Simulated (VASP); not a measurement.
OSZICAR of a VASP run on Ir:

File OSZICAR:
```
       N       E                     dE             d eps       ncg     rms          rms(c)
DAV:   1    -0.786233715153E+02   -0.78623E+02   -0.77746E-01 21608   0.539E+00    0.337E+00
DAV:   2    -0.950945220550E+02   -0.16471E+02   -0.88522E+01 21632   0.658E+01    0.432E+01
DAV:   3    -0.782110406739E+02    0.16883E+02   -0.41107E+01 21576   0.455E+01    0.707E+00
DAV:   4    -0.784778074428E+02   -0.26677E+00   -0.85213E+00 17592   0.109E+01    0.186E+00
DAV:   5    -0.784953363466E+02   -0.17529E-01   -0.72430E-01 17360   0.477E+00    0.997E-01
DAV:   6    -0.784932262455E+02    0.21101E-02   -0.72929E-02 16424   0.203E+00    0.641E-01
DAV:   7    -0.784893733825E+02    0.38529E-02   -0.21196E-02 18048   0.107E+00    0.301E-01
DAV:   8    -0.784894593124E+02   -0.85930E-04   -0.12832E-03 12496   0.218E-01    0.287E-01
DAV:   9    -0.784894287467E+02    0.30566E-04   -0.16297E-04 17136   0.500E-02    0.270E-01
DAV:  10    -0.784895505060E+02   -0.12176E-03   -0.90777E-04 16904   0.171E-01    0.194E-01
DAV:  11    -0.784894654568E+02    0.85049E-04   -0.23046E-04 16360   0.131E-01    0.158E-01
DAV:  12    -0.784894339674E+02    0.31489E-04   -0.59287E-05 18040   0.517E-02    0.138E-01
DAV:  13    -0.784894029924E+02    0.30975E-04   -0.39956E-05 15496   0.347E-02    0.116E-01
DAV:  14    -0.784893732272E+02    0.29765E-04   -0.11693E-04 14840   0.392E-02    0.747E-02
DAV:  15    -0.784893831328E+02   -0.99056E-05   -0.21590E-04 12792   0.182E-02    0.591E-02
DAV:  16    -0.784894189894E+02   -0.35857E-04   -0.32852E-04  7512   0.128E-02    0.645E-02
DAV:  17    -0.784894298148E+02   -0.10825E-04   -0.23651E-04  9352   0.271E-02    0.439E-02
DAV:  18    -0.784894301896E+02   -0.37485E-06   -0.41412E-05 12008   0.134E-02    0.334E-02
DAV:  19    -0.784894300162E+02    0.17338E-06   -0.11570E-05  8072   0.666E-03    0.264E-02
DAV:  20    -0.784894296856E+02    0.33060E-06   -0.53585E-06  8080   0.658E-03
   1 F= -.78489430E+02 E0= -.78490031E+02  d E =0.180404E-02
```

### Question
Which electronic solver shows in the log?

### Answer
It is blocked Davidson (ALGO = Normal, or the opening steps of other solvers). The INCAR had ALGO = Normal.

### Question
The run had 48 bands, and at one k-point the 48th holds 0.85 electrons. Can the final energy be trusted as converged?

### Answer
Not fully. The electronic loop converged, but with too few bands: the highest one is partly occupied, so the energy should be checked with more bands. The loop ran with EDIFF = 1E-6, NELM = 100 (PBE GGA, plane waves, VASP's PBE PAW potentials (set 64)).

The cell is a nine-atom supercell of fcc Ir with (111) planes slid along <112> and not relaxed, which leaves some atoms only 2.29 Å apart. Its energy isn't that of perfect fcc Ir. VASP warned that the highest band is occupied, so more bands are needed.
